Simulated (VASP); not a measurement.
# AsRh2N (alpha-NaFeO2 type (invented)) (R-3m) in VASP: notebook, part 2 of 3

VASP 6.6.1. The steps go on from the part before.

## 3. Single point, PBE

This run uses another cell than the first one, of 13.19 Å³/atom.

Contents of INCAR:

```
  PREC = Accurate
  ENCUT = 520
  EDIFF = 1E-7
  ISMEAR = 0
  SIGMA = 0.1
  LREAL = F
  LASPH = T
  NELM = 100
  ALGO = Normal
  ISIF = 2
  LWAVE = F
  LCHARG = F
  GGA = PE
  NBANDS = 28
```

Contents of KPOINTS:

```
regular mesh
0
Gamma
  9 9 9
```

Contents of POSCAR:

```
AsRh2N
1.0
    1.5372798655      0.8875489441      6.4446644995
   -1.5372798655      0.8875489441      6.4446644995
    0.0000000000     -1.7750978883      6.4446644995
N As Rh
1 1 2
Direct
    1.0000000000      0.0000000000      0.0000000000
    0.5000000000      0.5000000000      0.5000000000
    0.2718006460      0.2718006460      0.2718006460
    0.7281993540      0.7281993540      0.7281993540
```

Potentials or basis: VASP PAW PBE potentials, release 64 (N, As, Rh_pv).

Command:

```
$ cat potpaw_PBE.64/N/POTCAR potpaw_PBE.64/As/POTCAR potpaw_PBE.64/Rh_pv/POTCAR > POTCAR
$ mpirun -np 1 vasp_std > vasp.out
```

OUTCAR:

```text
PREC = Accurate
   ENCUT = 520
   EDIFF = 1E-7
   ISMEAR = 0
   LREAL = F
   LASPH = T
   NELM = 100
   ISIF = 2
   GGA = PE

 ion  position               nearest neighbor table
   1  0.000  0.000  0.000-   4 2.14   3 2.14   4 2.14   4 2.14   3 2.14   3 2.14
   2  0.500  0.500  0.500-   3 2.70   4 2.70   3 2.70   3 2.70   4 2.70   4 2.70
   3  0.272  0.272  0.272-   1 2.14   1 2.14   1 2.14   2 2.70   2 2.70   2 2.70   4 2.97   4 2.97
                             4 2.97
   4  0.728  0.728  0.728-   1 2.14   1 2.14   1 2.14   2 2.70   2 2.70   2 2.70   3 2.97   3 2.97
                             3 2.97

  LATTYP: Found a trigonal (rhomboedric) cell.
 ALAT       =     6.6846595294
 COS(alpha) =     0.8942263991

  Lattice vectors:

 A1 = (   1.5372798655,   0.8875489441,   6.4446644995)
 A2 = (  -1.5372798655,   0.8875489441,   6.4446644995)
 A3 = (   0.0000000000,  -1.7750978883,   6.4446644995)

Analysis of symmetry for initial positions (statically):
=====================================================================
 Subroutine PRICEL returns:
 Original cell was already a primitive cell.

 Routine SETGRP: Setting up the symmetry group for a
 trigonal (rhombohedral) supercell.

 Subroutine GETGRP returns: Found 12 space group operations
 (whereof 12 operations were pure point group operations)
 out of a pool of 12 trial point group operations.

The static configuration has the point symmetry D_3d.

Analysis of symmetry for dynamics (positions and initial velocities):
=====================================================================
 Subroutine PRICEL returns:
 Original cell was already a primitive cell.

 Routine SETGRP: Setting up the symmetry group for a
 trigonal (rhombohedral) supercell.

 Subroutine GETGRP returns: Found 12 space group operations
 (whereof 12 operations were pure point group operations)
 out of a pool of 12 trial point group operations.

The dynamic configuration has the point symmetry D_3d.

 Subroutine INISYM returns: Found 12 space group operations
 (whereof 12 operations are pure point group operations),
 and found     1 'primitive' translations

----------------------------------------------------------------------------------------

                                     Primitive cell

  volume of cell :      52.7590

  direct lattice vectors                    reciprocal lattice vectors
     1.537279865  0.887548944  6.444664499     0.325249820  0.187783071  0.051722372
    -1.537279865  0.887548944  6.444664499    -0.325249820  0.187783071  0.051722372
     0.000000000 -1.775097888  6.444664499     0.000000000 -0.375566143  0.051722372

  length of vectors
     6.684659529  6.684659529  6.684659529     0.379110975  0.379110975  0.379110975

  position of ions in fractional coordinates (direct lattice)
     0.000000000  0.000000000  0.000000000
     0.500000000  0.500000000  0.500000000
     0.271800646  0.271800646  0.271800646
     0.728199354  0.728199354  0.728199354

  ion indices of the primitive-cell ions
   primitive index   ion index
                 1           1
                 2           2
                 3           3
[... 24 lines left out ...]
 ===========================================

 Found     85 irreducible k-points:

 Following reciprocal coordinates:
            Coordinates               Weight
  0.000000  0.000000  0.000000      1.000000
  0.111111  0.000000  0.000000      6.000000
  0.222222  0.000000 -0.000000      6.000000
  0.333333  0.000000 -0.000000      6.000000
  0.444444  0.000000 -0.000000      6.000000
  0.111111  0.111111  0.000000      6.000000
[... 16 lines left out ...]
 -0.333333  0.333333  0.000000      6.000000
  0.444444  0.444444 -0.000000      6.000000
 [... further k-points ...]
   k-points           NKPTS =     85   k-points in BZ     NKDIM =     85   number of bands    NBANDS=     28
   number of dos      NEDOS =    301   number of ions     NIONS =      4
   total plane-waves  NPLWV = 125000
   dimension x,y,z NGX =    50 NGY =   50 NGZ =   50
   dimension x,y,z NGXF=   100 NGYF=  100 NGZF=  100
   ions per type =               1   1   2
   NGX,Y,Z   is equivalent  to a cutoff of  12.43, 12.43, 12.43 a.u.
   NGXF,Y,Z  is equivalent  to a cutoff of  24.87, 24.87, 24.87 a.u.
 SYSTEM =  unknown system
   PREC   = accura    normal or accurate (medium, high low for compatibility)
   ISTART =      0    job   : 0-new  1-cont  2-samecut
   ICHARG =      2    charge: 1-file 2-atom 10-const
   ISPIN  =      1    spin polarized calculation?
   LNONCOLLINEAR =      F non collinear calculations
   LSORBIT =      F    spin-orbit coupling
   LASPH  =      T    aspherical Exc in radial PAW
   ENCUT  =  520.0 eV  38.22 Ry    6.18 a.u.  12.43 12.43 12.43*2*pi/ulx,y,z
   NELM   =    100;   NELMIN=  2; NELMDL= -5     # of ELM steps
   EDIFF  = 0.1E-06   stopping-criterion for ELM
   LREAL  =      F    real-space projection
   EDIFFG = 0.1E-05   stopping-criterion for IOM
   NSW    =      0    number of steps for IOM
   IBRION =     -1    ionic relax: 0-MD 1-quasi-New 2-CG
   NFREE  =      0    steps in history (QN), initial steepest desc. (CG)
   ISIF   =      2    stress and relaxation
   ISYM   =      2    0-nonsym 1-usesym 2-fastsym
   POTIM  = 0.5000    time-step for ionic-motion
   TEBEG  =    0.0;   TEEND  =   0.0 temperature during run
   PSTRESS=    0.0 pullay stress
   NELECT =      40.0000    total number of electrons
   NUPDOWN=      -1.0000    fix difference up-down
   EMIN   =  10.00;   EMAX   =-10.00  energy-range for DOS
   EFERMI =   0.00;   METHOD = LEGACY
   ISMEAR =     0;   SIGMA  =   0.10  broadening in eV -4-tet -1-fermi 0-gaus
   EFERMI_NEDOS =   21; number of points for ismear=-14 and -15
   IALGO  =     38    algorithm
   IMIX   =      4    mixing-type and parameters
     AMIX     =   0.40;   BMIX     =  1.00
     AMIX_MAG =   1.60;   BMIX_MAG =  1.00
  volume/ion in A,a.u.               =      13.19        89.01
  Fermi-wavevector in a.u.,A,eV,Ry     =   1.492780  2.820946 30.319127  2.228393
  Thomas-Fermi vector in A             =   2.605265
   LORBIT       =      0    0 simple, 1 ext, 2 COOP (PROOUT), +10 PAW based schemes
   GGA     = PE    functional components
   LHFCALC =     F    Hartree Fock is set to
   AEXX    =    0.0000 exact exchange contribution
   IVDW    =     0    specifies the selected vdW correction
   LEPSILON=     F    determine dielectric tensor
   LRPA    =     F    only Hartree local field effects (RPA)
 non-spin polarized calculation
 Gauss-broadening in eV      SIGMA  =   0.10
  energy-cutoff  :      520.00
  volume of cell :       52.76
 maximum number of plane-waves:      1435
 NGX is ok and might be reduce to    50
   NGX = 25   NGY = 25   NGZ = 25

 number of electron      39.9999994 magnetization

 Free energy of the ion-electron system (eV)
  ---------------------------------------------------
  ext. energy  EPLUGINS =         0.00000000
  ---------------------------------------------------
  free energy    TOTEN  =       -25.82099836 eV

  energy without entropy =      -25.80787434  energy(sigma->0) =      -25.81443635

 E-fermi :   9.7542     XC(G=0): -12.7182

 val. band max:        9.7321435105   @ k =  -0.4444   0.4444   0.0000
 cond. band min:       9.7561856445   @ k =  -0.4444  -0.4444   0.1111
 fundamental gap:      0.0240421340
 Fermi energy:         9.7541860743

 k-point     1 :       0.0000    0.0000    0.0000
  band No.  band energies     occupation
      1     -37.0776      2.00000
      2     -36.9295      2.00000
      3     -36.8651      2.00000
      4     -36.8651      2.00000
      5     -36.8443      2.00000
      6     -36.8443      2.00000
[... 733 lines left out ...]
     27      17.5479      0.00000
     28      19.9414      0.00000

 [... further k-points ...]

------------------------ aborting loop because EDIFF is reached ----------------------------------------

  FORCE on cell =-STRESS in cart. coord.  units (eV):
  Direction    XX          YY          ZZ          XY          YZ          ZX
  --------------------------------------------------------------------------------------
  -------------------------------------------------------------------------------------
  Total        0.0260616      0.0260616      0.0732236      0.0000000     -0.0000000      0.0000000
  in kB        0.7914348      0.7914348      2.2236412      0.0000000     -0.0000000      0.0000000
  external PRESSURE =       1.2688369 kB  Pullay stress =       0.0000000 kB

 VOLUME and BASIS-vectors are now :
 -----------------------------------------------------------------------------
  energy-cutoff  :      520.00
  volume of cell :       52.76
      direct lattice vectors                 reciprocal lattice vectors
     1.537279865  0.887548944  6.444664499     0.325249820  0.187783071  0.051722372
    -1.537279865  0.887548944  6.444664499    -0.325249820  0.187783071  0.051722372
     0.000000000 -1.775097888  6.444664499     0.000000000 -0.375566143  0.051722372

 POSITION                                       TOTAL-FORCE (eV/Angst)
 -----------------------------------------------------------------------------------
      0.00000      0.00000      0.00000         0.000000     -0.000000      0.000000
      0.00000     -0.00000      9.66700        -0.000000      0.000000     -0.000000
      0.00000     -0.00000      5.25499         0.000000      0.000000     -0.002817
      0.00000     -0.00000     14.07900         0.000000     -0.000000      0.002817
 -----------------------------------------------------------------------------------
    total drift:                                0.000000     -0.000000      0.000000

  FREE ENERGIE OF THE ION-ELECTRON SYSTEM (eV)
  ---------------------------------------------------
  free  energy   TOTEN  =       -25.8209983597 eV

  energy  without entropy=      -25.8078743413  energy(sigma->0) =      -25.81443635
```

OSZICAR:

```text
N       E                     dE             d eps       ncg     rms          rms(c)
DAV:   1     0.401815177767E+03    0.40182E+03   -0.23595E+04  4768   0.151E+03
DAV:   2    -0.114815940287E+02   -0.41330E+03   -0.40224E+03  5240   0.446E+02
DAV:   3    -0.274365413089E+02   -0.15955E+02   -0.15643E+02  5332   0.883E+01
DAV:   4    -0.276293841117E+02   -0.19284E+00   -0.19248E+00  5212   0.987E+00
DAV:   5    -0.276314083396E+02   -0.20242E-02   -0.20241E-02  5424   0.104E+00    0.208E+01
DAV:   6    -0.268680297219E+02    0.76338E+00   -0.12398E+01  5580   0.283E+01    0.117E+01
DAV:   7    -0.258819186786E+02    0.98611E+00   -0.42827E+00  5508   0.173E+01    0.801E+00
DAV:   8    -0.258280684027E+02    0.53850E-01   -0.40325E-01  5092   0.421E+00    0.588E-01
DAV:   9    -0.258214197686E+02    0.66486E-02   -0.38566E-02  5012   0.125E+00    0.303E-01
DAV:  10    -0.258211428822E+02    0.27689E-03   -0.26468E-03  5324   0.349E-01    0.154E-01
DAV:  11    -0.258210083120E+02    0.13457E-03   -0.84135E-04  5104   0.186E-01    0.529E-02
DAV:  12    -0.258209999580E+02    0.83540E-05   -0.60158E-05  5268   0.523E-02    0.202E-02
DAV:  13    -0.258209982484E+02    0.17095E-05   -0.59785E-06  5144   0.189E-02    0.253E-03
DAV:  14    -0.258209984278E+02   -0.17938E-06   -0.55114E-07  5180   0.581E-03    0.111E-03
DAV:  15    -0.258209983597E+02    0.68126E-07   -0.47749E-08  2732   0.170E-03
   1 F= -.25820998E+02 E0= -.25814436E+02  d E =-.131240E-01
```

Wall time 3.5 min (1 thread of Intel Xeon 6975P-C (Granite Rapids), shared host); peak memory 0.4 GiB.

What came out:

| Item | Value |
| --- | --- |
| Free energy | -25.8210 eV |
| Pressure | 0.1 GPa |
| Band gap on the k mesh | zero (bands 20 and 21 overlap by 0.58 eV) |

Forces on the atoms (eV/Å):
```
N    0.000  0.000  0.000
As   0.000  0.000  0.000
Rh   0.000  0.000 -0.003
Rh   0.000  0.000  0.003
```

Levels at points of the mesh, in eV from the Fermi level:
```tsv
k point	band 18	band 19	band 20	band 21	band 22	band 23
(0.00, 0.00, 0.00)	-1.51	-1.51	-0.29	1.25	1.25	2.11
```

## 4. Relaxation of cell and atoms, PBE

Contents of INCAR:

```
SYSTEM = AsRh2N
PREC     = Accurate       ! precision mode
ENCUT    = 600            ! plane-wave cutoff, eV
EDIFF    = 1E-6           ! SCF threshold, eV
ISMEAR   = 0              ! smearing method
SIGMA    = 0.1            ! smearing width, eV
LREAL    = .False.        ! projectors in reciprocal space
LASPH    = .True.         ! aspherical terms in the spheres
NELM     = 100            ! most SCF steps
ALGO     = Normal         ! electronic algorithm
ISIF     = 3              ! what is computed and relaxed
LWAVE    = .False.        ! write WAVECAR
LCHARG   = .False.        ! write CHGCAR
GGA      = PE             ! functional
IBRION   = 2              ! ionic algorithm
NSW      = 100            ! ionic steps
EDIFFG   = -0.05          ! ionic threshold
```

Contents of KPOINTS:

```
regular mesh
0
Gamma
  9 9 9
  0 0 0
```

Contents of POSCAR:

```
AsRh2N
1.0
    1.6970560000      0.9797960000      5.5425630000
   -1.6970560000      0.9797960000      5.5425630000
    0.0000000000     -1.9595920000      5.5425630000
N As Rh
1 1 2
Direct
    1.0000000000      0.0000000000      0.0000000000
    0.5000000000      0.5000000000      0.5000000000
    0.2500000000      0.2500000000      0.2500000000
    0.7500000000      0.7500000000      0.7500000000
```

Potentials or basis: VASP PAW PBE potentials, release 64 (N, As, Rh_pv).

Command:

```
$ cat potpaw_PBE.64/N/POTCAR potpaw_PBE.64/As/POTCAR potpaw_PBE.64/Rh_pv/POTCAR > POTCAR
$ mpirun -np 1 vasp_std > vasp.out
```

OUTCAR:

```text
SYSTEM = AsRh2N
   PREC = Accurate
   ENCUT = 600
   EDIFF = 1E-6
   ISMEAR = 0
   LREAL = .False.
   LASPH = .True.
   NELM = 100
   ISIF = 3
   GGA = PE
   IBRION = 2
   NSW = 100
   EDIFFG = -0.05

 ion  position               nearest neighbor table
   1  0.000  0.000  0.000-   4 2.40   4 2.40   3 2.40   3 2.40   4 2.40   3 2.40
   2  0.500  0.500  0.500-   3 2.40   3 2.40   4 2.40   4 2.40   3 2.40   4 2.40
   3  0.250  0.250  0.250-   1 2.40   1 2.40   2 2.40   2 2.40   1 2.40   2 2.40
   4  0.750  0.750  0.750-   2 2.40   2 2.40   1 2.40   1 2.40   2 2.40   1 2.40

  LATTYP: Found a trigonal (rhomboedric) cell.
 ALAT       =     5.8787757125
 COS(alpha) =     0.8333333430

  Lattice vectors:

 A1 = (   1.6970560000,   0.9797960000,   5.5425630000)
 A2 = (  -1.6970560000,   0.9797960000,   5.5425630000)
 A3 = (   0.0000000000,  -1.9595920000,   5.5425630000)

Analysis of symmetry for initial positions (statically):
[... 944 lines left out ...]

 [... further k-points ...]

[... ionic steps 4 to 17 ...]

--------------------------------------- Ionic step       18  -------------------------------------------

 number of electron      40.0000001 magnetization

------------------------ aborting loop because EDIFF is reached ----------------------------------------
[... 71 lines left out ...]
--------------------------------------- Ionic step       20  -------------------------------------------

 number of electron      40.0000002 magnetization

 Free energy of the ion-electron system (eV)
  ---------------------------------------------------
  ext. energy  EPLUGINS =         0.00000000
  ---------------------------------------------------
  free energy    TOTEN  =       -25.82443733 eV

  energy without entropy =      -25.81120497  energy(sigma->0) =      -25.81782115

 E-fermi :   9.7461     XC(G=0): -12.7153

 val. band max:        9.7439376713   @ k =   0.3333   0.3333   0.2222
 cond. band min:       9.7552998256   @ k =  -0.3333  -0.4444   0.2222
 fundamental gap:      0.0113621544
 Fermi energy:         9.7460776742

 k-point     1 :       0.0000    0.0000    0.0000
  band No.  band energies     occupation
      1     -37.0815      2.00000
      2     -36.9303      2.00000
      3     -36.8764      2.00000
      4     -36.8764      2.00000
      5     -36.8547      2.00000
      6     -36.8547      2.00000
[... 670 lines left out ...]
  FREE ENERGIE OF THE ION-ELECTRON SYSTEM (eV)
  ---------------------------------------------------
  free  energy   TOTEN  =       -25.8244373300 eV

  energy  without entropy=      -25.8112049665  energy(sigma->0) =      -25.81782115

 reached required accuracy - stopping structural energy minimisation
```

OSZICAR:

```text
N       E                     dE             d eps       ncg     rms          rms(c)
DAV:   1     0.427327142538E+03    0.42733E+03   -0.26142E+04  4080   0.195E+03
DAV:   2    -0.103305539541E+02   -0.43766E+03   -0.43220E+03  4712   0.524E+02
DAV:   3    -0.263495031131E+02   -0.16019E+02   -0.15640E+02  4960   0.984E+01
[... 205 lines left out ...]
DAV:   3    -0.258247235142E+02    0.11239E-02   -0.46504E-03  4480   0.504E-01    0.117E-01
DAV:   4    -0.258244443916E+02    0.27912E-03   -0.11497E-03  4648   0.242E-01    0.389E-02
DAV:   5    -0.258244401783E+02    0.42133E-05   -0.67748E-05  5000   0.743E-02    0.241E-02
DAV:   6    -0.258244377276E+02    0.24507E-05   -0.13439E-05  4944   0.326E-02    0.714E-03
DAV:   7    -0.258244373300E+02    0.39759E-06   -0.17792E-06  2616   0.103E-02
  20 F= -.25824437E+02 E0= -.25817821E+02  d E =-.656887E-03
```

CONTCAR:

```text
AsRh2N
   1.00000000000000
     1.5414711455642285    0.8899689730836750    6.4114122687273483
    -1.5414711455642285    0.8899689730836750    6.4114122687273483
    -0.0000000000000000   -1.7799379461673499    6.4114122687273483
  N               As              Rh
     1     1     2
Direct
     0.0000000000000000    0.0000000000000000    1.0000000000000000
     0.5000000000000000    0.5000000000000000    0.5000000000000000
     0.2718496648456024    0.2718496648456024    0.2718496648456024
     0.7281503351543980    0.7281503351543980    0.7281503351543980

  0.00000000E+00  0.00000000E+00  0.00000000E+00
  0.00000000E+00  0.00000000E+00  0.00000000E+00
  0.00000000E+00  0.00000000E+00  0.00000000E+00
  0.00000000E+00  0.00000000E+00  0.00000000E+00
```

It took 28 min on 1 thread of Intel Xeon 6975P-C (Granite Rapids), shared host; peak memory 0.46 GiB.

What came out:

```
Free energy                           : -25.8244 eV
Relaxed volume                        : 13.19 Å³/atom
Relaxed cell                          : a = 6.654 Å, b = 6.654 Å, c = 6.654 Å, α = 26.79°, β = 26.79°, γ = 26.79°
Space group after relaxing (to 0.1 Å) : R-3m (No. 166)
Energy gained by relaxing             : 290.2 meV/atom
Ionic steps                           : 20
Pressure after relaxing               : 0.2 GPa
Largest force after relaxing          : 0.023 eV/Å
Band gap on the k mesh                : zero (bands 20 and 21 overlap by 0.56 eV)
```

Forces in eV/Å, atoms in the order of the input:
```
N    0.000  0.000  0.000
As   0.000  0.000  0.000
Rh   0.000  0.000 -0.023
Rh   0.000  0.000  0.023
```

Step by step:
```csv
step,energy change (eV),largest force (eV/Å),pressure (GPa),volume (Å³)
1,0.0000,1.7236,-0.99,55.30
2,-0.2951,1.8069,-2.13,54.62
3,-0.7929,0.0604,3.51,52.61
4,-0.8824,0.1214,-4.48,55.64
5,-0.8825,0.1207,-4.78,55.77
6,-0.9408,0.4119,-1.59,55.23
7,-0.9432,0.5578,-0.75,55.10
8,-0.9775,0.5912,-0.34,54.69
9,-1.0810,0.4820,1.20,53.41
10,-1.1163,0.0676,6.48,50.65
11,-1.1408,0.0559,4.09,51.64
12,-1.1530,0.2125,-0.27,52.48
13,-1.1536,0.1683,0.53,52.32
14,-1.1555,0.1490,0.33,52.42
15,-1.1589,0.0774,-0.23,52.75
16,-1.1545,0.1352,-1.16,53.40
17,-1.1594,0.0383,-0.40,52.88
18,-1.1600,0.0220,0.37,52.71
19,-1.1600,0.0171,0.31,52.72
20,-1.1606,0.0229,0.16,52.77
```

Final structure:
```
N As Rh
1.0
     1.54147    0.88997    6.41141
    -1.54147    0.88997    6.41141
     0.00000   -1.77994    6.41141
N As Rh
1 1 2
Cartesian
  0.0000 -1.7799 6.4114
  0.0000 0.0000 9.6171
  0.0000 0.0000 5.2288
  0.0000 0.0000 14.0054
```

Levels at points of the mesh, in eV from the Fermi level:
```
           k point  band 17  band 18  band 19  band 20  band 21  band 22  band 23  band 24
(0.00, 0.00, 0.00)    -2.32    -1.50    -1.50    -0.27     1.24     1.24     2.12     4.91
```

Caveat: the relaxation stopped at a loose force limit of 0.05 eV/Å, so its end isn't a converged minimum.

(Part 2 of 3 ends here.)
